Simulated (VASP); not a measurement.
# LiGeN (R3m) in VASP: density of states with PBE

Aim: the density of states of LiGeN with PBE.

All numbers are computed with VASP 6.6.1; they aren't measurements. Logs are shortened: lines on timing, memory, paths and dates and some standing lists are left out, and cuts for length are marked.

### 1 The structure

It takes space group R3m (No. 160, trigonal). The conventional cell has a = 3.008 Å, b = 3.008 Å, c = 14.467 Å, α = 90.00°, β = 90.00°, γ = 120.00°. Li (site symmetry 3m) has 3 N at 2.17 Å as nearest neighbours. Ge (site symmetry 3m) is surrounded by 3 N at 2.01 Å. N (site symmetry 3m) has 3 Ge at 2.01 Å and 3 Li at 2.17 Å as nearest neighbours.

The cell was built by a generator and needn't be a form met in nature.

### 2 Density of states, PBE

Contents of POSCAR:

```
LiGeN                                   
1.0
    1.5038841999      0.8682679465      4.8224508629
   -1.5038841999      0.8682679465      4.8224508629
    0.0000000000     -1.7365359031      4.8224508629
  Li              Ge              N             
     1     1     1
Direct
     0.0031254994633043    0.0031254994633043    0.0031254994633043
     0.5106655676799959    0.5106655676799959    0.5106655676799959
     0.2469976828567029    0.2469976828567029    0.2469976828567030
```

Contents of INCAR.step1:

```
SYSTEM = LiGeN
ALGO = Normal
EDIFF = 1E-7
ENCUT = 520
GGA = PE
ISIF = 2
ISMEAR = 0
KPAR = 2
LASPH = .TRUE.
LCHARG = .TRUE.
LREAL = .FALSE.
LWAVE = .FALSE.
NBANDS = 18
NELM = 80
PREC = Accurate
SIGMA = 0.03
```

Contents of KPOINTS.step1:

```
k-points
0
G
  10 10 10
  0 0 0
```

Contents of INCAR.step2:

```
SYSTEM = LiGeN
ALGO = Normal
EDIFF = 1E-7
ENCUT = 520
GGA = PE
ICHARG = 11
ISIF = 2
ISMEAR = -5
KPAR = 2
LASPH = .TRUE.
LCHARG = .FALSE.
LORBIT = 11
LREAL = .FALSE.
LWAVE = .FALSE.
NBANDS = 18
NEDOS = 1001
NELM = 80
PREC = Accurate
SIGMA = 0.03
```

Contents of KPOINTS.step2:

```
k-points
0
G
  15 15 15
  0 0 0
```

Potentials or basis: VASP PAW PBE potentials, release 64 (Li_sv, Ge_d, N).

Run with:

```
$ cat potpaw_PBE.64/Li_sv/POTCAR potpaw_PBE.64/Ge_d/POTCAR potpaw_PBE.64/N/POTCAR > POTCAR
$ cp INCAR.step1 INCAR
$ cp KPOINTS.step1 KPOINTS
$ mpirun -np 2 vasp_std > vasp.out
$ cp INCAR.step2 INCAR
$ cp KPOINTS.step2 KPOINTS
$ mpirun -np 2 vasp_std > vasp.out
```

OUTCAR:

```text
SYSTEM = LiGeN
   EDIFF = 1E-7
   ENCUT = 520
   GGA = PE
   ICHARG = 11
   ISIF = 2
   ISMEAR = -5
   LASPH = .TRUE.
   LORBIT = 11
   LREAL = .FALSE.
   NELM = 80
   PREC = Accurate

 ion  position               nearest neighbor table
   1  0.003  0.003  0.003-   3 2.17   3 2.17   3 2.17
   2  0.511  0.511  0.511-   3 2.01   3 2.01   3 2.01
   3  0.247  0.247  0.247-   2 2.01   2 2.01   2 2.01   1 2.17   1 2.17   1 2.17

  LATTYP: Found a trigonal (rhomboedric) cell.
 ALAT       =     5.1255818439
 COS(alpha) =     0.8278240670

  Lattice vectors:

 A1 = (   1.5038841999,   0.8682679465,   4.8224508629)
 A2 = (  -1.5038841999,   0.8682679465,   4.8224508629)
 A3 = (   0.0000000000,  -1.7365359031,   4.8224508629)

Analysis of symmetry for initial positions (statically):
=====================================================================
 Subroutine PRICEL returns:
 Original cell was already a primitive cell.

 Routine SETGRP: Setting up the symmetry group for a
 trigonal (rhombohedral) supercell.

 Subroutine GETGRP returns: Found  6 space group operations
 (whereof  6 operations were pure point group operations)
 out of a pool of 12 trial point group operations.

The static configuration has the point symmetry C_3v.

Analysis of symmetry for dynamics (positions and initial velocities):
=====================================================================
 Subroutine PRICEL returns:
 Original cell was already a primitive cell.

 Routine SETGRP: Setting up the symmetry group for a
 trigonal (rhombohedral) supercell.

 Subroutine GETGRP returns: Found  6 space group operations
 (whereof  6 operations were pure point group operations)
 out of a pool of 12 trial point group operations.

The dynamic configuration has the point symmetry C_3v.

 Subroutine INISYM returns: Found  6 space group operations
 (whereof  6 operations are pure point group operations),
 and found     1 'primitive' translations

----------------------------------------------------------------------------------------

                                     Primitive cell

  volume of cell :      37.7822

  direct lattice vectors                    reciprocal lattice vectors
     1.503884200  0.868267947  4.822450863     0.332472407  0.191953033  0.069121147
    -1.503884200  0.868267947  4.822450863    -0.332472407  0.191953033  0.069121147
     0.000000000 -1.736535903  4.822450863     0.000000000 -0.383906067  0.069121146

  length of vectors
     5.125581844  5.125581844  5.125581847     0.390078968  0.390078968  0.390078967

  position of ions in fractional coordinates (direct lattice)
     0.003125499  0.003125499  0.003125499
     0.510665568  0.510665568  0.510665568
     0.246997683  0.246997683  0.246997683

  ion indices of the primitive-cell ions
   primitive index   ion index
                 1           1
                 2           2
                 3           3

----------------------------------------------------------------------------------------

 KPOINTS: k-points

Automatic generation of k-mesh.
 Grid dimensions read from file:
 generate k-points for:   15   15   15

 Generating k-lattice:

  Cartesian coordinates                     Fractional coordinates (reciprocal lattice)
     0.022164827  0.012796869  0.004608076     0.066666667 -0.000000000  0.000000000
    -0.022164827  0.012796869  0.004608076    -0.000000000  0.066666667  0.000000000
     0.000000000 -0.025593738  0.004608076     0.000000000  0.000000000  0.066666667

  Length of vectors
     0.026005265  0.026005265  0.026005264

  Shift w.r.t. Gamma in fractional coordinates (k-lattice)
     0.000000000  0.000000000  0.000000000

 TETIRR: Found   1695 inequivalent tetrahedra from    20250

 Subroutine IBZKPT returns following result:
 ===========================================

 Found    344 irreducible k-points:

 Following reciprocal coordinates:
            Coordinates               Weight
  0.000000  0.000000  0.000000      1.000000
  0.066667 -0.000000 -0.000000      6.000000
  0.133333  0.000000 -0.000000      6.000000
  0.200000  0.000000 -0.000000      6.000000
  0.266667  0.000000 -0.000000      6.000000
  0.333333  0.000000 -0.000000      6.000000
[... 16 lines left out ...]
  0.133333  0.133333 -0.000000      6.000000
  0.200000  0.133333 -0.000000     12.000000
 [... further k-points ...]
   k-points           NKPTS =    344   k-points in BZ     NKDIM =    344   number of bands    NBANDS=     18
   number of dos      NEDOS =   1001   number of ions     NIONS =      3
   total plane-waves  NPLWV =  64000
   dimension x,y,z NGX =    40 NGY =   40 NGZ =   40
   dimension x,y,z NGXF=    80 NGYF=   80 NGZF=   80
   ions per type =               1   1   1
   NGX,Y,Z   is equivalent  to a cutoff of  12.97, 12.97, 12.97 a.u.
   NGXF,Y,Z  is equivalent  to a cutoff of  25.95, 25.95, 25.95 a.u.
 SYSTEM =  LiGeN
   PREC   = accura    normal or accurate (medium, high low for compatibility)
   ISTART =      0    job   : 0-new  1-cont  2-samecut
   ICHARG =     11    charge: 1-file 2-atom 10-const
   ISPIN  =      1    spin polarized calculation?
   LNONCOLLINEAR =      F non collinear calculations
   LSORBIT =      F    spin-orbit coupling
   LASPH  =      T    aspherical Exc in radial PAW
   ENCUT  =  520.0 eV  38.22 Ry    6.18 a.u.   9.53  9.53  9.53*2*pi/ulx,y,z
   NELM   =     80;   NELMIN=  2; NELMDL=  0     # of ELM steps
   EDIFF  = 0.1E-06   stopping-criterion for ELM
   LREAL  =      F    real-space projection
   EDIFFG = 0.1E-05   stopping-criterion for IOM
   NSW    =      0    number of steps for IOM
   IBRION =     -1    ionic relax: 0-MD 1-quasi-New 2-CG
   NFREE  =      0    steps in history (QN), initial steepest desc. (CG)
   ISIF   =      2    stress and relaxation
   ISYM   =      2    0-nonsym 1-usesym 2-fastsym
   POTIM  = 0.5000    time-step for ionic-motion
   TEBEG  =    0.0;   TEEND  =   0.0 temperature during run
   PSTRESS=    0.0 pullay stress
   NELECT =      22.0000    total number of electrons
   NUPDOWN=      -1.0000    fix difference up-down
   EMIN   =  10.00;   EMAX   =-10.00  energy-range for DOS
   EFERMI =   0.00;   METHOD = LEGACY
   ISMEAR =    -5;   SIGMA  =   0.03  broadening in eV -4-tet -1-fermi 0-gaus
   EFERMI_NEDOS =   21; number of points for ismear=-14 and -15
   IALGO  =     38    algorithm
   IMIX   =      4    mixing-type and parameters
     AMIX     =   0.40;   BMIX     =  1.00
     AMIX_MAG =   1.60;   BMIX_MAG =  1.00
  volume/ion in A,a.u.               =      12.59        84.99
  Fermi-wavevector in a.u.,A,eV,Ry     =   1.367057  2.583363 25.427181  1.868845
  Thomas-Fermi vector in A             =   2.493143
   LORBIT       =     11    0 simple, 1 ext, 2 COOP (PROOUT), +10 PAW based schemes
   GGA     = PE    functional components
   LHFCALC =     F    Hartree Fock is set to
   AEXX    =    0.0000 exact exchange contribution
   IVDW    =     0    specifies the selected vdW correction
   LEPSILON=     F    determine dielectric tensor
   LRPA    =     F    only Hartree local field effects (RPA)
 non-spin polarized calculation
 Fermi weights with tetrahedron method with Bloechl corrections
  energy-cutoff  :      520.00
  volume of cell :       37.78
 maximum number of plane-waves:      1038
 NGX is ok and might be reduce to    40

 number of electron      21.9999998 magnetization

 Free energy of the ion-electron system (eV)
  ---------------------------------------------------
  ext. energy  EPLUGINS =         0.00000000
  ---------------------------------------------------
  free energy    TOTEN  =       -15.61675237 eV

  energy without entropy =      -15.61675237  energy(sigma->0) =      -15.61675237

 E-fermi :   4.5430     XC(G=0): -10.2814

 val. band max:        4.5360158821   @ k =  -0.3333   0.4667   0.3333
 cond. band min:       6.0862401160   @ k =  -0.3333  -0.3333   0.1333
 fundamental gap:      1.5502242339
 Fermi energy:         4.5430442650

 k-point     1 :       0.0000    0.0000    0.0000
  band No.  band energies     occupation
      1     -40.8487      2.00000
      2     -19.4944      2.00000
      3     -19.4944      2.00000
      4     -19.3866      2.00000
      5     -19.3520      2.00000
      6     -19.3520      2.00000
[... 10 lines left out ...]
     17      19.2042      0.00000
     18      19.2048      0.00000

 k-point     2 :       0.0667   -0.0000   -0.0000
  band No.  band energies     occupation
      1     -40.8481      2.00000
      2     -19.4967      2.00000
      3     -19.4903      2.00000
      4     -19.3838      2.00000
      5     -19.3549      2.00000
      6     -19.3526      2.00000
[... 10 lines left out ...]
     17      18.5993      0.00000
     18      19.3743      0.00000

 k-point     3 :       0.1333    0.0000   -0.0000
  band No.  band energies     occupation
      1     -40.8461      2.00000
      2     -19.5037      2.00000
      3     -19.4787      2.00000
      4     -19.3773      2.00000
      5     -19.3613      2.00000
      6     -19.3543      2.00000
[... 10 lines left out ...]
     17      18.0036      0.00000
     18      18.9274      0.00000

 k-point     4 :       0.2000    0.0000   -0.0000
  band No.  band energies     occupation
      1     -40.8431      2.00000
      2     -19.5146      2.00000
      3     -19.4616      2.00000
      4     -19.3807      2.00000
      5     -19.3571      2.00000
      6     -19.3567      2.00000
[... 375 lines left out ...]
      4     -19.3790      2.00000
      5     -19.3596      2.00000
      6     -19.3538      2.00000
[... 10 lines left out ...]
     17      17.8668      0.00000
     18      19.4846      0.00000

 k-point    23 :       0.1333    0.1333   -0.0000
  band No.  band energies     occupation
      1     -40.8461      2.00000
      2     -19.5036      2.00000
      3     -19.4787      2.00000
      4     -19.3773      2.00000
      5     -19.3613      2.00000
      6     -19.3543      2.00000
[... 10 lines left out ...]
     17      18.6543      0.00000
     18      18.9408      0.00000

 k-point    24 :       0.2000    0.1333   -0.0000
  band No.  band energies     occupation
      1     -40.8443      2.00000
      2     -19.5088      2.00000
      3     -19.4698      2.00000
      4     -19.3771      2.00000
      5     -19.3608      2.00000
      6     -19.3559      2.00000
[... 10 lines left out ...]
     17      17.9119      0.00000
     18      18.5622      0.00000

 [... further k-points ...]

------------------------ aborting loop because EDIFF is reached ----------------------------------------

  FORCE on cell =-STRESS in cart. coord.  units (eV):
  Direction    XX          YY          ZZ          XY          YZ          ZX
  --------------------------------------------------------------------------------------
  -------------------------------------------------------------------------------------
  Total       -0.0325976     -0.0325976     -0.0319255      0.0000000      0.0000000      0.0000000
  in kB       -1.3823231     -1.3823231     -1.3538195      0.0000000      0.0000000      0.0000000
  external PRESSURE =      -1.3728219 kB  Pullay stress =       0.0000000 kB

 VOLUME and BASIS-vectors are now :
 -----------------------------------------------------------------------------
  energy-cutoff  :      520.00
  volume of cell :       37.78
      direct lattice vectors                 reciprocal lattice vectors
     1.503884200  0.868267947  4.822450863     0.332472407  0.191953033  0.069121147
    -1.503884200  0.868267947  4.822450863    -0.332472407  0.191953033  0.069121147
     0.000000000 -1.736535903  4.822450863     0.000000000 -0.383906067  0.069121146

 POSITION                                       TOTAL-FORCE (eV/Angst)
 -----------------------------------------------------------------------------------
      0.00000     -0.00000      0.04522         0.000000      0.000000     -0.003361
      0.00000     -0.00000      7.38798         0.000000     -0.000000      0.007259
      0.00000     -0.00000      3.57340         0.000000      0.000000     -0.003898
 -----------------------------------------------------------------------------------
    total drift:                                0.000000      0.000000     -0.000566

  FREE ENERGIE OF THE ION-ELECTRON SYSTEM (eV)
  ---------------------------------------------------
  free  energy   TOTEN  =       -15.6167523744 eV

  energy  without entropy=      -15.6167523744  energy(sigma->0) =      -15.61675237

 total charge

# of ion       s       p       d       tot
------------------------------------------
    1        2.017   0.049   0.000   2.066
    2        1.147   1.114  10.136  12.397
    3        1.251   2.445   0.000   3.696
--------------------------------------------------
tot          4.415   3.609  10.136  18.160
```

It took 2.9 min on 2 MPI ranks of Intel Xeon Platinum 8488C (Sapphire Rapids), shared host; peak memory 0.4 GiB.

What came out:

| Property | Result |
| --- | --- |
| Valence electrons inside the program's atomic spheres | Li 2.07; Ge 12.40; N 3.70 |

States per cell in windows of 0.5 eV (zero at the valence-band top; states under -8 eV left out):
| from (eV) | total | N3_p | Ge2_p | Ge2_s | Ge2_d | N3_s | Li1_p |
| --- | --- | --- | --- | --- | --- | --- | --- |
| -8.0 | 0.60 | 0.11 | 0.03 | 0.23 | 0.01 | 0.03 | 0.00 |
| -7.5 | 0.58 | 0.07 | 0.02 | 0.19 | 0.01 | 0.07 | 0.00 |
| -7.0 | 0.40 | 0.04 | 0.01 | 0.13 | 0.01 | 0.06 | 0.00 |
| -6.5 | 0.00 | 0.00 | 0.00 | 0.00 | 0.00 | 0.00 | 0.00 |
| -6.0 | 0.01 | 0.00 | 0.00 | 0.00 | 0.00 | 0.00 | 0.00 |
| -5.5 | 0.12 | 0.04 | 0.03 | 0.00 | 0.00 | 0.00 | 0.00 |
| -5.0 | 0.53 | 0.16 | 0.10 | 0.02 | 0.01 | 0.01 | 0.00 |
| -4.5 | 0.83 | 0.25 | 0.14 | 0.03 | 0.01 | 0.02 | 0.01 |
| -4.0 | 0.49 | 0.17 | 0.07 | 0.02 | 0.01 | 0.01 | 0.00 |
| -3.5 | 0.73 | 0.30 | 0.10 | 0.01 | 0.02 | 0.01 | 0.01 |
| -3.0 | 0.52 | 0.24 | 0.08 | 0.01 | 0.02 | 0.00 | 0.00 |
| -2.5 | 0.44 | 0.20 | 0.05 | 0.00 | 0.02 | 0.00 | 0.00 |
| -2.0 | 0.39 | 0.17 | 0.04 | 0.00 | 0.01 | 0.00 | 0.00 |
| -1.5 | 0.72 | 0.23 | 0.10 | 0.04 | 0.02 | 0.00 | 0.01 |
| -1.0 | 0.77 | 0.18 | 0.14 | 0.08 | 0.01 | 0.00 | 0.01 |
| -0.5 | 0.45 | 0.16 | 0.07 | 0.03 | 0.01 | 0.00 | 0.00 |
| 0.0 | 0.00 | 0.00 | 0.00 | 0.00 | 0.00 | 0.00 | 0.00 |
| 0.5 | 0.00 | 0.00 | 0.00 | 0.00 | 0.00 | 0.00 | 0.00 |
| 1.0 | 0.00 | 0.00 | 0.00 | 0.00 | 0.00 | 0.00 | 0.00 |
| 1.5 | 0.16 | 0.03 | 0.02 | 0.01 | 0.01 | 0.01 | 0.00 |
| 2.0 | 0.52 | 0.08 | 0.06 | 0.02 | 0.04 | 0.01 | 0.01 |
| 2.5 | 0.40 | 0.05 | 0.05 | 0.03 | 0.02 | 0.01 | 0.01 |
| 3.0 | 0.27 | 0.03 | 0.04 | 0.03 | 0.01 | 0.01 | 0.00 |
| 3.5 | 0.35 | 0.05 | 0.04 | 0.05 | 0.01 | 0.02 | 0.01 |
| 4.0 | 0.38 | 0.06 | 0.04 | 0.05 | 0.01 | 0.02 | 0.01 |
| 4.5 | 0.64 | 0.07 | 0.07 | 0.04 | 0.03 | 0.02 | 0.03 |
| 5.0 | 0.59 | 0.07 | 0.08 | 0.04 | 0.04 | 0.02 | 0.02 |
| 5.5 | 0.61 | 0.07 | 0.09 | 0.04 | 0.04 | 0.02 | 0.02 |
| 6.0 | 0.53 | 0.06 | 0.08 | 0.02 | 0.02 | 0.01 | 0.03 |
| 6.5 | 0.83 | 0.10 | 0.17 | 0.02 | 0.03 | 0.02 | 0.04 |
| 7.0 | 0.97 | 0.13 | 0.22 | 0.03 | 0.04 | 0.02 | 0.04 |
| 7.5 | 0.99 | 0.15 | 0.25 | 0.03 | 0.03 | 0.01 | 0.04 |

Caveat: the cutoff is under 1.25 times the usual one of these potentials, so pressure, stress and relaxed cells hold a basis-set (Pulay) error.
